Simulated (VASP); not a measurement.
Consider the following.

```
MoTe2
1.0
    3.49339     0.00000     0.00000
   -1.74669     3.02536     0.00000
    0.00000     0.00000    34.07492
Te Mo
6 3
Cartesian
  0.00000   2.01691  12.01200
  0.00000   2.01691   8.38140
  1.74670   1.00845  18.85101
  0.00000   2.01691  25.69353
  0.00000   2.01691  22.06293
  1.74670   1.00845  15.22391
  1.74670   1.00845  10.19522
  1.74670   1.00845  23.87971
  0.00000   2.01691  17.03746
```

Computed with HSE06 screened hybrid (exact exchange on a k-mesh reduced by 3x3x1), VASP's PBE PAW potentials (set 64) (plane waves; VASP). Settings: PREC = Normal, EDIFF = 1E-5, 400 eV cut-off, 12×12×1 Γ-centred mesh, Gaussian smearing of 0.050 eV, potentials Te Mo.

Exact exchange is summed on a reduced mesh (NKRED).

Question: What does the run give for the energy per atom (σ→0), largest force?

Answer: 
| Item | Result |
|---|---|
| energy per atom (σ→0) | -7.254 eV/atom |
| largest force | 0.539 eV/Å |

The cell is a sheet with vacuum, built from MoTe2 (2H layered). The cell's shape comes from a PBE relaxation.
